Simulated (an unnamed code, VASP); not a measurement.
**Cross-check of TeWS between VASP and the unnamed code**

Wanted: the spread between two codes on one cell, functional and k mesh. The cell is taken from a series of runs on this material, whose earlier steps may have relaxed, scaled, displaced or heated it; both programs get it as it stands.

Method: plane waves, with VASP 6.6.1 beside it; PBEsol, in the unnamed code.

### 1. Starting point

The cell holds 3 atoms: 1 W, 1 S and 1 Te. Cell: a = 3.316 Å, b = 3.242 Å, c = 30.400 Å, α = 90.0°, β = 90.0°, γ = 120.8°. Vacuum lies along c.

Structure file:

```xyz
3
Lattice="3.3164 0.0000 0.0000 -1.6582 2.7860 0.0000 0.0000 0.0000 30.4000" Properties=species:S:1:pos:R:3
W     0.0000    1.8484   10.1104
S     1.6582    0.9342   11.6063
Te    1.6582    0.9320    8.1833
```

### 2. VASP: zone-centre phonons, PBEsol, pair 1

Second derivatives magnify differences that forces hide, and they need a tight electronic threshold.

Lines of VASP's logs that name or quote its potential files are left out.

The input, INCAR:

```
SYSTEM = TeWS
PREC = Accurate
ENCUT = 600
EDIFF = 1E-08
NELM = 120
ISMEAR = 0
SIGMA = 0.01
LREAL = .FALSE.
ALGO = Normal
GGA = PS
NBANDS = 15
LASPH = .TRUE.
LORBIT = 11
LWAVE = .FALSE.
LCHARG = .FALSE.
ISIF = 2
IBRION = 8
GGA_COMPAT = .FALSE.
EFERMI = MIDGAP
NELMDL = -8
KPAR = 2
```

The input, POSCAR:

```
TeWS
1.0
    3.3164321266      0.0000000000      0.0000000000
   -1.6582160633      2.7859510374      0.0000000000
    0.0000000000      0.0000000000     30.4000000000
W S Te
1 1 1
Direct
    0.3317444508      0.6634889016      0.3325777569
    0.6676606913      0.3353213826      0.3817876432
    0.6672615246      0.3345230491      0.2691872314
```

The input, KPOINTS:

```
Automatic mesh
0
Gamma
9 9 1
0 0 0
```

Potentials, in the order of the species: W, S and Te (PBE family, release 64).

Started as:

```sh
mpirun -np 2 vasp_std
```

Numbers of over 12 decimals in the logs are rounded to 6 here.

What it wrote:

```text
[banner, memory and clock lines left out]
running    2 mpi-ranks, on    1 nodes
 distrk:  each k-point on    1 cores,    2 groups
 distr:  one band on    1 cores,    1 groups

 POSCAR found type information on POSCAR W S Te
 POSCAR found :  3 types and       3 ions
|                                                                             |
|               ----> ADVICE to this user running VASP <----                  |
|                                                                             |
|     You enforced a specific xc type in the INCAR file but a different       |
|     [... a line on the potential file left out ...]
|     I HOPE YOU KNOW WHAT YOU ARE DOING!                                     |
|                                                                             |

 LDA part: xc-table for (Slater+PW92), standard interpolation
 POSCAR, INCAR and KPOINTS ok, starting setup
 FFT: planning ... GRIDC
 FFT: planning ... GRID_SOFT
 FFT: planning ... GRID
 WAVECAR not read
 entering main loop
       N       E                     dE             d eps       ncg     rms          rms(c)
DAV:   1     0.136772234349E+03    0.13677E+03   -0.59285E+03   750   0.935E+02
DAV:   2    -0.668822708497E+01   -0.14346E+03   -0.13336E+03  1293   0.158E+02
DAV:   3    -0.236015388179E+02   -0.16913E+02   -0.16596E+02  1058   0.680E+01
DAV:   4    -0.240371986751E+02   -0.43566E+00   -0.43269E+00   970   0.136E+01
DAV:   5    -0.240500882854E+02   -0.12890E-01   -0.12884E-01  1153   0.220E+00
DAV:   6    -0.240502592626E+02   -0.17098E-03   -0.17096E-03  1049   0.224E-01
DAV:   7    -0.240502659494E+02   -0.66868E-05   -0.66868E-05  1183   0.386E-02
DAV:   8    -0.240502660131E+02   -0.63758E-07   -0.63697E-07  1064   0.326E-03    0.251E+01
DAV:   9    -0.231349139044E+02    0.91535E+00   -0.19847E+00  1109   0.106E+01    0.115E+01
DAV:  10    -0.230010972393E+02    0.13382E+00   -0.98418E-01   960   0.672E+00    0.439E+00
DAV:  11    -0.229541646260E+02    0.46933E-01   -0.18978E-01   974   0.356E+00    0.908E-01
DAV:  12    -0.229522442441E+02    0.19204E-02   -0.20633E-02  1030   0.975E-01    0.493E-01
DAV:  13    -0.229507204664E+02    0.15238E-02   -0.49615E-03  1065   0.444E-01    0.215E-01
DAV:  14    -0.229506121813E+02    0.10829E-03   -0.69829E-04  1095   0.170E-01    0.977E-02
[...]
DAV:  25    -0.229512402807E+02   -0.57425E-05   -0.19357E-07   890   0.142E-03    0.134E-03
DAV:  26    -0.229512419067E+02   -0.16260E-05   -0.25252E-08   867   0.716E-04    0.456E-04
DAV:  27    -0.229512429253E+02   -0.10186E-05   -0.11347E-08   757   0.380E-04    0.460E-04
DAV:  28    -0.229512433703E+02   -0.44497E-06   -0.22639E-09   747   0.196E-04    0.224E-04
DAV:  29    -0.229512436461E+02   -0.27580E-06   -0.23309E-09   721   0.150E-04    0.133E-04
DAV:  30    -0.229512437083E+02   -0.62187E-07    0.35356E-10   802   0.862E-05    0.487E-05
DAV:  31    -0.229512437414E+02   -0.33103E-07    0.56991E-10   655   0.647E-05    0.465E-05
DAV:  32    -0.229512437477E+02   -0.62796E-08    0.77329E-10   753   0.348E-05
   1 F= -.22951244E+02 E0= -.22951244E+02  d E =0.000000E+00
 Linear response reoptimize wavefunctions to high precision
DAV:   1    -0.229512437488E+02   -0.11405E-08    0.81483E-10   767   0.138E-05
DAV:   2    -0.229512437488E+02   -0.23647E-10    0.82673E-10   795   0.550E-06
 Linear response DOF=           9
 Linear response progress:
  Degree of freedom:   1/  9
       N       E                     dE             d eps       ncg     rms          rms(c)
RMM:   1    -0.116532943045E+00   -0.11653E+00   -0.10460E-01  2231   0.178E+00
RMM:   2    -0.112085630487E+00    0.44473E-02   -0.34305E-03  1925   0.357E-01    0.164E-01
RMM:   3    -0.111626526696E+00    0.45910E-03   -0.29300E-04  1973   0.916E-02    0.974E-02
RMM:   4    -0.111482970537E+00    0.14356E-03   -0.31802E-04  1930   0.105E-01    0.123E-02
RMM:   5    -0.111514274413E+00   -0.31304E-04   -0.55724E-06  2186   0.149E-02    0.365E-03
[...]
RMM:   7    -0.151164483680E+00   -0.77959E-05   -0.23292E-06  1264   0.832E-03    0.215E-03
RMM:   8    -0.151160131943E+00    0.43517E-05   -0.54803E-08  1352   0.157E-03    0.126E-03
RMM:   9    -0.151158995296E+00    0.11366E-05   -0.38315E-08  1318   0.816E-04    0.325E-04
RMM:  10    -0.151159675990E+00   -0.68069E-06   -0.10668E-08  1363   0.237E-04    0.129E-04
RMM:  11    -0.151159743188E+00   -0.67198E-07   -0.22764E-08  1354   0.290E-04    0.549E-05
RMM:  12    -0.151159806551E+00   -0.63363E-07   -0.36677E-08  1388   0.121E-04    0.352E-05
RMM:  13    -0.151159806095E+00    0.45568E-09   -0.39202E-08  1357   0.132E-04    0.194E-05
 first order change of Fermi-energy   0.14837E+01
 force on displaced ion       1 direction 3 :   0.000  -0.192 -27.479
 Linear response progress:
  Degree of freedom:   4/  9
       N       E                     dE             d eps       ncg     rms          rms(c)
RMM:   1    -0.962564346562E-01   -0.96256E-01    0.21241E-02  3001   0.206E+00
RMM:   2    -0.946894898908E-01    0.15669E-02   -0.27258E-03  1978   0.387E-01    0.139E-01
RMM:   3    -0.948827396584E-01   -0.19325E-03   -0.14404E-04  2036   0.750E-02    0.796E-02
RMM:   4    -0.951491702959E-01   -0.26643E-03   -0.76784E-05  2031   0.449E-02    0.148E-02
[...]
RMM:  13    -0.940402081900E-01    0.47544E-07    0.22192E-08  1277   0.139E-05    0.326E-06
RMM:  14    -0.940402154211E-01   -0.72312E-08    0.23791E-08  1247   0.813E-06    0.201E-06
 first order change of Fermi-energy  -0.19717E+00
 force on displaced ion       2 direction 2 :  -0.000 -10.490  -0.480
 Linear response progress:
  Degree of freedom:   6/  9
       N       E                     dE             d eps       ncg     rms          rms(c)
RMM:   1    -0.155718720588E+00   -0.15572E+00    0.36265E-02  1797   0.210E+00
RMM:   2    -0.153325860632E+00    0.23929E-02   -0.33766E-03  1207   0.400E-01    0.336E-01
RMM:   3    -0.153242680603E+00    0.83180E-04   -0.52646E-04  1267   0.135E-01    0.253E-01
RMM:   4    -0.153439647292E+00   -0.19697E-03   -0.40850E-04  1244   0.899E-02    0.610E-02
RMM:   5    -0.153355132758E+00    0.84515E-04   -0.19137E-04  1225   0.677E-02    0.149E-02
RMM:   6    -0.153344637921E+00    0.10495E-04   -0.60311E-06  1267   0.147E-02    0.422E-03
RMM:   7    -0.153343056956E+00    0.15810E-05   -0.50513E-07  1357   0.373E-03    0.234E-03
RMM:   8    -0.153346623392E+00   -0.35664E-05   -0.26896E-08  1349   0.884E-04    0.136E-03
RMM:   9    -0.153352731567E+00   -0.61082E-05   -0.27675E-08  1289   0.668E-04    0.284E-04
RMM:  10    -0.153353242125E+00   -0.51056E-06   -0.27621E-08  1354   0.204E-04    0.247E-04
RMM:  11    -0.153355503464E+00   -0.22613E-05   -0.15956E-07  1336   0.394E-04    0.164E-04
RMM:  12    -0.153356524769E+00   -0.10213E-05    0.17638E-08  1427   0.209E-04    0.778E-05
RMM:  13    -0.153357807704E+00   -0.12829E-05   -0.17301E-07  1374   0.195E-04    0.286E-05
RMM:  14    -0.153357880913E+00   -0.73209E-07    0.30900E-07  1445   0.834E-05    0.199E-05
RMM:  15    -0.153357983800E+00   -0.10289E-06   -0.13507E-07  1434   0.670E-05    0.104E-05
RMM:  16    -0.153357994585E+00   -0.10785E-07   -0.86968E-08  1464   0.549E-05    0.736E-06
RMM:  17    -0.153358027157E+00   -0.32572E-07   -0.28209E-08  1437   0.320E-05    0.563E-06
RMM:  18    -0.153358018757E+00    0.84004E-08    0.16447E-08  1397   0.146E-05    0.335E-06
 first order change of Fermi-energy  -0.17246E+01
 force on displaced ion       2 direction 3 :   0.000  -0.480 -16.748
 Linear response progress:
  Degree of freedom:   7/  9
       N       E                     dE             d eps       ncg     rms          rms(c)
RMM:   1    -0.344918868681E-01   -0.34492E-01    0.44845E-03  2870   0.963E-01
RMM:   2    -0.339679730544E-01    0.52391E-03   -0.11342E-03  2039   0.233E-01    0.665E-02
RMM:   3    -0.339780866582E-01   -0.10114E-04   -0.55837E-05  2030   0.448E-02    0.397E-02
RMM:   4    -0.339914688916E-01   -0.13382E-04   -0.13323E-05  2078   0.203E-02    0.104E-02
RMM:   5    -0.339925933596E-01   -0.11245E-05   -0.13353E-06  2202   0.545E-03    0.270E-03
RMM:   6    -0.339816065257E-01    0.10987E-04   -0.11327E-07  2126   0.261E-03    0.439E-04
RMM:   7    -0.339819760207E-01   -0.36950E-06   -0.40598E-08  2212   0.398E-04    0.361E-04
RMM:   8    -0.339818958058E-01    0.80215E-07   -0.11474E-10  2252   0.140E-04    0.558E-05
RMM:   9    -0.339817926479E-01    0.10316E-06    0.25754E-08  2277   0.366E-05    0.203E-05
RMM:  10    -0.339817605926E-01    0.32055E-07   -0.63614E-09  2297   0.128E-05    0.594E-06
RMM:  11    -0.339817520215E-01    0.85711E-08   -0.12316E-08  2216   0.566E-06    0.249E-06
 first order change of Fermi-energy  -0.21857E-03
 force on displaced ion       3 direction 1 :  -7.066  -0.002   0.000
 Linear response progress:
  Degree of freedom:   8/  9
       N       E                     dE             d eps       ncg     rms          rms(c)
RMM:   1    -0.336173991238E-01   -0.33617E-01    0.13816E-03  1718   0.949E-01
RMM:   2    -0.330466721677E-01    0.57073E-03   -0.10808E-03  1233   0.228E-01    0.653E-02
RMM:   3    -0.330520402728E-01   -0.53681E-05   -0.48914E-05  1228   0.436E-02    0.389E-02
RMM:   4    -0.330619038349E-01   -0.98636E-05   -0.10232E-05  1267   0.199E-02    0.102E-02
RMM:   5    -0.330623899672E-01   -0.48613E-06   -0.87930E-07  1347   0.594E-03    0.309E-03
RMM:   6    -0.330573808098E-01    0.50092E-05   -0.28410E-07  1308   0.255E-03    0.154E-03
RMM:   7    -0.330522785138E-01    0.51023E-05   -0.32856E-08  1292   0.124E-03    0.353E-04
RMM:   8    -0.330522796805E-01   -0.11666E-08   -0.50950E-10  1386   0.216E-04    0.246E-04
 first order change of Fermi-energy  -0.34458E-02
 force on displaced ion       3 direction 2 :   0.000  -7.214   0.306
 Linear response progress:
  Degree of freedom:   9/  9
       N       E                     dE             d eps       ncg     rms          rms(c)
RMM:   1    -0.955720158578E-01   -0.95572E-01    0.49985E-02  1797   0.114E+00
RMM:   2    -0.949036273513E-01    0.66839E-03   -0.21626E-03  1215   0.301E-01    0.236E-01
RMM:   3    -0.947413744615E-01    0.16225E-03   -0.46708E-04  1253   0.125E-01    0.196E-01
RMM:   4    -0.947582289913E-01   -0.16855E-04   -0.24462E-04  1279   0.706E-02    0.722E-02
RMM:   5    -0.947499331909E-01    0.82958E-05   -0.72707E-05  1237   0.477E-02    0.162E-02
RMM:   6    -0.947438310824E-01    0.61021E-05   -0.37360E-06  1320   0.120E-02    0.756E-03
RMM:   7    -0.947424840369E-01    0.13470E-05   -0.78455E-07  1290   0.578E-03    0.268E-03
RMM:   8    -0.947449621601E-01   -0.24781E-05    0.23776E-08  1346   0.131E-03    0.191E-03
RMM:   9    -0.947495745731E-01   -0.46124E-05   -0.73420E-08  1289   0.127E-03    0.626E-04
RMM:  10    -0.947526395808E-01   -0.30650E-05   -0.44697E-08  1357   0.593E-04    0.329E-04
RMM:  11    -0.947567153890E-01   -0.40758E-05   -0.18468E-07  1443   0.784E-04    0.157E-04
RMM:  12    -0.947578016623E-01   -0.10863E-05   -0.31132E-07  1435   0.333E-04    0.951E-05
RMM:  13    -0.947592289818E-01   -0.14273E-05   -0.55601E-07  1460   0.409E-04    0.688E-05
RMM:  14    -0.947591728529E-01    0.56129E-07   -0.50773E-07  1498   0.229E-04    0.460E-05
RMM:  15    -0.947592574823E-01   -0.84629E-07   -0.26540E-07  1470   0.104E-04    0.216E-05
RMM:  16    -0.947592778700E-01   -0.20388E-07   -0.71306E-09  1477   0.942E-05    0.180E-05
RMM:  17    -0.947593138132E-01   -0.35943E-07   -0.11402E-07  1449   0.440E-05    0.990E-06
RMM:  18    -0.947593243811E-01   -0.10568E-07   -0.26555E-08  1417   0.238E-05    0.642E-06
RMM:  19    -0.947593295318E-01   -0.51506E-08   -0.18427E-08  1285   0.108E-05    0.344E-06
 first order change of Fermi-energy   0.29113E+00
 force on displaced ion       3 direction 3 :   0.000   0.301 -14.140
 Linear response finished
```

OUTCAR, selected parts (step 2):

```text
ion  position               nearest neighbor table
   1  0.332  0.663  0.333-   2 2.40   2 2.41   2 2.41   3 2.68   3 2.70   3 2.70
   2  0.668  0.335  0.382-   1 2.40   1 2.41   1 2.41
   3  0.667  0.335  0.269-   1 2.68   1 2.70   1 2.70

  LATTYP: Found a base centered orthorhombic cell.
 ALAT       =     3.3164321266
 B/A-ratio  =     1.6800892833
 C/A-ratio  =     9.1664773587

 Subroutine GETGRP returns: Found  2 space group operations
 (whereof  2 operations were pure point group operations)

The static configuration has the point symmetry C_1h.

 Found     25 irreducible k-points:

   k-points           NKPTS =     25   k-points in BZ     NKDIM =     25   number of bands    NBANDS=     15

   dimension x,y,z NGX =    28 NGY =   28 NGZ =  250
   dimension x,y,z NGXF=    56 NGYF=   56 NGZF=  500

   ENCUT  =  600.0 eV  44.10 Ry    6.64 a.u.   6.62  6.48 60.72*2*pi/ulx,y,z

   NELECT =      18.0000    total number of electrons

 k-points in reciprocal lattice and weights: Automatic mesh
   0.00000000  0.00000000  0.00000000       0.012
   0.11111111  0.00000000  0.00000000       0.049
   0.22222222  0.00000000  0.00000000       0.049
   0.33333333  0.00000000  0.00000000       0.049
   0.44444444  0.00000000  0.00000000       0.049
   0.00000000  0.11111111  0.00000000       0.025
   0.11111111  0.11111111  0.00000000       0.049
   0.22222222  0.11111111  0.00000000       0.049
   0.33333333  0.11111111  0.00000000       0.049
[...]
0.00000000  0.44444444  0.00000000       0.025
   0.11111111  0.44444444  0.00000000       0.025

 average (electrostatic) potential at core
       1 -47.6581       2 -93.8786       3 -96.5786

  Total        0.2785759      2.3045528     -0.1126562      0.0000000      0.0007962      0.0000000
  in kB        1.5890439     13.1455594     -0.6426102      0.0000000      0.0045416      0.0000000
  external PRESSURE =       4.6973310 kB  Pullay stress =       0.0000000 kB

  energy-cutoff  :      600.00
  volume of cell :      280.88
      direct lattice vectors                 reciprocal lattice vectors
     3.316432127  0.000000000  0.000000000     0.301528860  0.179471927  0.000000000
    -1.658216063  2.785951037  0.000000000     0.000000000  0.358943853  0.000000000
     0.000000000  0.000000000 30.400000000     0.000000000  0.000000000  0.032894737

 POSITION                                       TOTAL-FORCE (eV/Angst)
 -----------------------------------------------------------------------------------
      0.00000      1.84845     10.11036         0.000000      0.000861     -0.007933
      1.65822      0.93419     11.60634        -0.000000     -0.000306     -0.025735
      1.65822      0.93196      8.18329        -0.000000     -0.000555      0.033669
 -----------------------------------------------------------------------------------
    total drift:                               -0.000000      0.000369     -0.000292

 Eigenvectors and eigenvalues of the dynamical matrix
 ----------------------------------------------------

   1 f  =   12.188373 THz    76.581807 2PiTHz  406.560367 cm-1    50.407039 meV
             X         Y         Z           dx          dy          dz
      0.000000  1.848448 10.110364     0.000000   -0.032290   -0.394956
      1.658216  0.934189 11.606344    -0.000000    0.074782    0.914951
      1.658216  0.931965  8.183292    -0.000000    0.001308    0.015442

   2 f  =    9.839836 THz    61.825511 2PiTHz  328.221588 cm-1    40.694272 meV
             X         Y         Z           dx          dy          dz
      0.000000  1.848448 10.110364    -0.000000   -0.439518    0.034083
      1.658216  0.934189 11.606344     0.000000    0.890879   -0.073661
      1.658216  0.931965  8.183292     0.000000    0.080961   -0.003989

   3 f  =    9.670044 THz    60.758679 2PiTHz  322.557952 cm-1    39.992071 meV
             X         Y         Z           dx          dy          dz
      0.000000  1.848448 10.110364    -0.439993    0.000000   -0.000000
      1.658216  0.934189 11.606344     0.894450   -0.000000    0.000000
      1.658216  0.931965  8.183292     0.079790   -0.000000    0.000000

   4 f  =    6.564021 THz    41.242957 2PiTHz  218.952158 cm-1    27.146596 meV
             X         Y         Z           dx          dy          dz
      0.000000  1.848448 10.110364     0.000000   -0.019740    0.554107
      1.658216  0.934189 11.606344     0.000000   -0.016471    0.253160
      1.658216  0.931965  8.183292    -0.000000    0.032125   -0.791949

   5 f  =    4.599821 THz    28.901525 2PiTHz  153.433500 cm-1    19.023321 meV
             X         Y         Z           dx          dy          dz
      0.000000  1.848448 10.110364    -0.000000   -0.519827   -0.025421
      1.658216  0.934189 11.606344    -0.000000   -0.327301   -0.004244
      1.658216  0.931965  8.183292     0.000000    0.787989    0.032586

   6 f  =    4.559872 THz    28.650520 2PiTHz  152.100954 cm-1    18.858106 meV
             X         Y         Z           dx          dy          dz
      0.000000  1.848448 10.110364     0.520715   -0.000000   -0.000000
      1.658216  0.934189 11.606344     0.326515   -0.000000   -0.000000
      1.658216  0.931965  8.183292    -0.788824    0.000000    0.000000

   7 f/i=    0.000077 THz     0.000481 2PiTHz    0.002554 cm-1     0.000317 meV
             X         Y         Z           dx          dy          dz
      0.000000  1.848448 10.110364    -0.000000   -0.330427    0.652707
      1.658216  0.934189 11.606344    -0.000000   -0.138000    0.272587
      1.658216  0.931965  8.183292    -0.000000   -0.275261    0.543761

   8 f/i=    0.000348 THz     0.002187 2PiTHz    0.011611 cm-1     0.001440 meV
             X         Y         Z           dx          dy          dz
      0.000000  1.848448 10.110364     0.731616   -0.000000    0.000000
      1.658216  0.934189 11.606344     0.305529   -0.000000    0.000000
      1.658216  0.931965  8.183292     0.609418   -0.000000    0.000000

   9 f/i=    0.000863 THz     0.005421 2PiTHz    0.028782 cm-1     0.003568 meV
             X         Y         Z           dx          dy          dz
      0.000000  1.848448 10.110364     0.000000   -0.652678   -0.330366
      1.658216  0.934189 11.606344     0.000000   -0.272581   -0.137939
      1.658216  0.931965  8.183292     0.000000   -0.543798   -0.275365

 ELASTIC MODULI CONTR FROM IONIC RELAXATION (kBar)
 Direction    XX          YY          ZZ          XY          YZ          ZX
 --------------------------------------------------------------------------------
 XX        -115.5698    -73.2405   -235.0669      0.0000     10.7488     -0.0000
 YY         -73.2405   -108.6840   -224.0451      0.0000    -12.9774     -0.0000
 ZZ        -235.0669   -224.0451   -570.1877      0.0000      0.4877     -0.0000
 XY           0.0000      0.0000      0.0000     -9.9605     -0.0000     14.3736
 YZ          10.7488    -12.9774      0.4877     -0.0000   -272.6479     -0.0000
 ZX          -0.0000     -0.0000     -0.0000     14.3736     -0.0000   -235.6809
 --------------------------------------------------------------------------------
```

This run has no spin polarisation, so a moment on W, if there is one, isn't seen. The data set W keeps the semicore shell frozen, which is cheaper and a little less accurate.

(Part 1 of 3 ends here.)

[Lines on the potential files, build, host, timing and source positions are cut from VASP's logs without a mark.]

[Logs are printed without paths, hosts, clocks, repeated set-up lines and the standing remarks that a program may print on its own settings, such as how far it seeks lower states.]

[Hosts, paths, dates, database ids (printed as entryN), source tags and the programs' standing remarks are cut or masked in the printed files.]

[VASP runs that did not converge can be left out without a line of their own.]
